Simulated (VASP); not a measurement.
```
CELL_PARAMETERS angstrom
      6.62495     0.00000     0.00000
      0.00000     4.68454     0.00000
      0.00000     0.00000    24.70461
ATOMIC_POSITIONS crystal
  Cd 0.95048 0.00000 0.61719
  Cd 0.52458 0.50000 0.55442
  Cd 0.02458 0.00000 0.44558
  Cd 0.45048 0.50000 0.38281
  Te 0.27227 0.00000 0.54338
  Te 0.75267 0.50000 0.65131
  Te 0.25267 0.00000 0.34869
  Te 0.77227 0.50000 0.45662
```

These are PBE GGA, VASP's PBE PAW potentials (set 64) (plane waves; VASP) values and carry that method's errors. Settings: PREC = Normal, 400 eV cut-off, 3×4×1 Γ-centred mesh, Gaussian smearing of 0.050 eV, potentials Cd Te.

Unless said otherwise, spin-orbit coupling is left out, though it shifts the bands of the heavy elements here.

Question: Estimate the energy per atom (σ→0), band gap (on the k-mesh) with the smallest direct gap where there is one.

Answer: 
The band gap (on the k-mesh) is 1.37 eV and the smallest direct gap (on the k-mesh) comes out as 1.37 eV. The energy per atom (σ→0) is -2.304 eV/atom.

Only differences to runs with the same potentials and settings are physical.

The cell is a thin slab with vacuum, built from CdTe (zinc blende): (110) face.
